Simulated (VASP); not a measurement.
A convergence study with VASP on SnSe (space group Fm-3m): one setting is varied, all else stays as given below, so the limit is that of these other settings.

```
CELL_PARAMETERS angstrom
      0.00000     3.01044     3.01044
      3.01044     0.00000     3.01044
      3.01044     3.01044     0.00000
ATOMIC_POSITIONS crystal
  Sn 0.00000 0.00000 0.00000
  Se 0.50000 0.50000 0.50000
```

Calculation: PBE GGA, VASP's PBE PAW potentials (set 64) (plane waves; VASP 6.6.1). The tightest run used: 550 eV cut-off, 13×13×13 Monkhorst-Pack mesh, Gaussian smearing of 0.050 eV, potentials Sn_d Se.

**Question.** The settings run are 1×1×1 mesh; 2×2×2 mesh; 3×3×3 mesh; 4×4×4 mesh; 5×5×5 mesh; 6×6×6 mesh; 7×7×7 mesh; 8×8×8 mesh; 9×9×9 mesh; 10×10×10 mesh; 11×11×11 mesh; 12×12×12 mesh; 13×13×13 mesh. From which on does the energy per atom stay within 0.005 eV/atom of the tightest run?

**Answer.** From 6×6×6 mesh on: it is off by 0.0004 there and by no more than 0.005 in any finer run, while 5×5×5 mesh is off by 0.0163.
| setting | E (eV/atom) | pressure (GPa) | irreducible k-points | difference judged (eV/atom) |
|---|---|---|---|---|
| 1×1×1 mesh | -1.3581 | 31.40 | 1 | 2.7474 |
| 2×2×2 mesh | -4.4383 | -1.59 | 2 | 0.3327 |
| 3×3×3 mesh | -4.2178 | -0.63 | 4 | 0.1123 |
| 4×4×4 mesh | -4.1186 | 1.04 | 10 | 0.0130 |
| 5×5×5 mesh | -4.1219 | 0.75 | 10 | 0.0163 |
| 6×6×6 mesh | -4.1052 | 1.10 | 28 | 0.0004 |
| 7×7×7 mesh | -4.1098 | 0.96 | 20 | 0.0042 |
| 8×8×8 mesh | -4.1053 | 1.06 | 60 | 0.0003 |
| 9×9×9 mesh | -4.1071 | 1.02 | 35 | 0.0016 |
| 10×10×10 mesh | -4.1054 | 1.05 | 110 | 0.0002 |
| 11×11×11 mesh | -4.1061 | 1.05 | 56 | 0.0005 |
| 12×12×12 mesh | -4.1054 | 1.04 | 182 | 0.0002 |
| 13×13×13 mesh | -4.1055 | 1.06 | 84 | 0.0000 |

Left out are rungs that failed or repeat a setting and relaxations that didn't move; long series are thinned to 24 rows.

The structure comes from a computed database's SnSe entry (Fm-3m); how it stands against other phases isn't given here. The cell was not relaxed at this level.
